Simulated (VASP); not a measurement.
Elastic constants (GPa) of a crystal from PBEsol GGA, VASP's PBE PAW potentials (set 64) (VASP):

```json
[
 {"": "xx", "xx": "78.8", "yy": "8.6", "zz": "15.8", "yz": "0.0", "xz": "0.0", "xy": "0.0"},
 {"": "yy", "xx": "8.6", "yy": "168.9", "zz": "14.0", "yz": "0.0", "xz": "0.0", "xy": "0.0"},
 {"": "zz", "xx": "15.8", "yy": "14.0", "zz": "87.4", "yz": "0.0", "xz": "0.0", "xy": "0.0"},
 {"": "yz", "xx": "0.0", "yy": "0.0", "zz": "0.0", "yz": "23.2", "xz": "0.0", "xy": "0.0"},
 {"": "xz", "xx": "0.0", "yy": "0.0", "zz": "0.0", "yz": "0.0", "xz": "26.4", "xy": "0.0"},
 {"": "xy", "xx": "0.0", "yy": "0.0", "zz": "0.0", "yz": "0.0", "xz": "0.0", "xy": "17.2"}
]
```

Work out the Voigt, Reuss and Hill moduli, Young's modulus and Poisson's ratio.

All eigenvalues are positive (smallest 17.2 GPa), so the crystal is stable. K_V = (C11+C22+C33+2(C12+C13+C23))/9 = (335.1 + 2×38.4)/9 = 45.8 GPa; G_V = (335.1 − 38.4 + 3×66.8)/15 = 33.1 GPa. From the compliances, K_R = 41.9 GPa and G_R = 26.9 GPa. Hill: K = 43.8 GPa, G = 30.0 GPa, E = 9KG/(3K+G) = 73.3 GPa, ν = (3K−2G)/(2(3K+G)) = 0.221. K/G = 1.46, below Pugh's 1.75; universal anisotropy A^U = 1.25.

With a density of 1.38 g/cm³, what are the mean sound speeds?

v_l = √((K+4G/3)/ρ) = 7.79 km/s and v_t = √(G/ρ) = 4.66 km/s. The crystal is LiC (space group Immm), orthorhombic.

The structure comes from a computed database's LiC entry (Immm); how it stands against other phases isn't given here. It was relaxed first.
